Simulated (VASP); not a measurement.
All values below come from PBE GGA, VASP's PBE PAW potentials (set 64) (plane waves; VASP).

A VASP calculation is set up with these files.

**INCAR**
```
! general
SYSTEM =Mo(110) slab
PREC   =Normal
ENCUT  =400
LREAL  =.FALSE.   ! projection in real space or not
LASPH  =.TRUE.   ! aspherical one-centre terms

! electronic loop
EDIFF  =1E-6   ! SCF stop (eV)
NELM   =100   ! most electronic steps
NELMIN =4
ALGO   =Normal   ! blocked Davidson
LMAXMIX=4   ! l cut-off of mixed one-centre charges

! smearing
ISMEAR =1
SIGMA  =0.1   ! width (eV)

! functional
GGA    =PE   ! PBE

! output
LWAVE  =.FALSE.
LCHARG =.FALSE.
LORBIT =11   ! lm-projected
LVHAR  =.TRUE.

! other
LDIPOL =.TRUE.
IDIPOL =3
DIPOL  =0.5 0.5 0.5
```

### KPOINTS
```
Automatic mesh
0
Gamma
11 11 1
0 0 0
```

**POSCAR**
```
Mo(110) slab
1.0
  2.7401252014   0.0000000000   0.0000000000
 -0.9133754019   2.5834146048   0.0000000000
  0.0000000000   0.0000000000  30.7279018996
Mo
7
direct
  0.5000000000   0.5000000000   0.2844876386
  0.0000000000   0.0000000000   0.3539125943
  0.5000000000   0.5000000000   0.4271337040
  1.0000000000   0.0000000000   0.5000000000
  0.5000000000   0.5000000000   0.5728662960
  0.0000000000   0.0000000000   0.6460874057
  0.5000000000   0.5000000000   0.7155123614
```

POTCAR, in this order: Mo_sv (PBE.64 set). Program: vasp_std. Read from the step before: WAVECAR.

The resulting files:

File OUTCAR:
```
 ion  position               nearest neighbor table
   1  0.500  0.500  0.284-   2 2.66   2 2.66   2 3.09   2 3.09
   2  0.000  0.000  0.354-   1 2.66   1 2.66   3 2.75   3 2.75   1 3.09   1 3.09   3 3.17   3 3.17
  LATTYP: Found a base centered orthorhombic cell.
 ALAT       =     3.1640236804
 B/A-ratio  =     1.4142137735
 C/A-ratio  =     9.7116535789
 Subroutine PRICEL returns:
 Original cell was already a primitive cell.
 Subroutine GETGRP returns: Found  8 space group operations
The static configuration has the point symmetry D_2h.
The dynamic configuration has the point symmetry D_2h.
 Subroutine INISYM returns: Found  8 space group operations
 Subroutine IBZKPT returns following result:
 Found     36 irreducible k-points:

 Following reciprocal coordinates:
            Coordinates               Weight
  0.000000  0.000000  0.000000      1.000000
  0.090909 -0.000000  0.000000      4.000000
  0.181818 -0.000000  0.000000      4.000000
  0.272727 -0.000000  0.000000      4.000000
  0.363636  0.000000  0.000000      4.000000
  0.454545 -0.000000  0.000000      4.000000
  0.090909  0.090909  0.000000      2.000000
  0.181818  0.090909  0.000000      4.000000
  0.272727  0.090909  0.000000      4.000000
  0.363636  0.090909  0.000000      4.000000
  0.454545  0.090909  0.000000      4.000000
 -0.454545  0.090909  0.000000      4.000000
 -0.363636  0.090909  0.000000      4.000000
 -0.272727  0.090909  0.000000      4.000000
 -0.181818  0.090909  0.000000      4.000000
 -0.090909  0.090909  0.000000      2.000000
  0.181818  0.181818  0.000000      2.000000
  0.272727  0.181818  0.000000      4.000000
  0.363636  0.181818  0.000000      4.000000
  0.454545  0.181818  0.000000      4.000000
 -0.454545  0.181818  0.000000      4.000000
 -0.363636  0.181818  0.000000      4.000000
...
```

**OSZICAR**
```
       N       E                     dE             d eps       ncg     rms          rms(c)
DAV:   1    -0.740569385643E+02   -0.74057E+02   -0.76834E-04  5424   0.153E-01    0.651E-02
DAV:   2    -0.740574592471E+02   -0.52068E-03   -0.64164E-03  5318   0.463E-01    0.152E-01
DAV:   3    -0.740567910288E+02    0.66822E-03   -0.26884E-03  5662   0.318E-01    0.244E-02
DAV:   4    -0.740567795947E+02    0.11434E-04   -0.15675E-04  5006   0.585E-02    0.938E-03
DAV:   5    -0.740567792852E+02    0.30954E-06   -0.13222E-05  4538   0.174E-02    0.371E-03
DAV:   6    -0.740567791392E+02    0.14597E-06   -0.24600E-06  3686   0.870E-03
   1 F= -.74056779E+02 E0= -.74056494E+02  d E =-.855190E-03
```

OUTCAR:
```
------------------------ aborting loop because EDIFF is reached ----------------------------------------
  FORCE on cell =-STRESS in cart. coord.  units (eV):
  Direction    XX          YY          ZZ          XY          YZ          ZX
  --------------------------------------------------------------------------------------
  Total       -3.3966535     -3.5671342     -0.8654912     -0.2410964      0.0000000      0.0000000
  in kB      -25.0186803    -26.2743876     -6.3749358     -1.7758401      0.0000000      0.0000000
  external PRESSURE =     -19.2226679 kB  Pullay stress =       0.0000000 kB
  volume of cell :      217.52
      direct lattice vectors                 reciprocal lattice vectors
     2.740125201  0.000000000  0.000000000     0.364946828  0.129028246  0.000000000
    -0.913375402  2.583414605  0.000000000     0.000000000  0.387084597  0.000000000
     0.000000000  0.000000000 30.727901900     0.000000000  0.000000000  0.032543712
 POSITION                                       TOTAL-FORCE (eV/Angst)
 -----------------------------------------------------------------------------------
      0.91337      1.29171      8.74171        -0.000000      0.000000      0.028920
      0.00000      0.00000     10.87499         0.000000      0.000000     -0.017754
      0.91337      1.29171     13.12492         0.000000      0.000000     -0.011862
      0.00000      0.00000     15.36395        -0.000000      0.000000      0.000000
      0.91337      1.29171     17.60298         0.000000      0.000000      0.011862
      0.00000      0.00000     19.85291         0.000000      0.000000      0.017754
      0.91337      1.29171     21.98619        -0.000000     -0.000000     -0.028920
 -----------------------------------------------------------------------------------
    total drift:                                0.000000      0.000000      0.000000
  FREE ENERGIE OF THE ION-ELECTRON SYSTEM (eV)
  ---------------------------------------------------
  free  energy   TOTEN  =       -74.0567791392 eV

  energy  without entropy=      -74.0559239492  energy(sigma->0) =      -74.05649408

 total charge

# of ion       s       p       d       tot
------------------------------------------
    1        2.377   6.132   3.918  12.427
    2        2.383   6.205   3.929  12.517
    3        2.374   6.199   3.897  12.470
    4        2.376   6.205   3.882  12.463
    5        2.374   6.199   3.897  12.470
    6        2.383   6.205   3.929  12.517
    7        2.377   6.132   3.918  12.427
--------------------------------------------------
tot         16.645  43.276  27.371  87.291
```
(Selected blocks of OUTCAR.)

The cell is a thin slab with vacuum, built from Mo (bcc): (110) face.
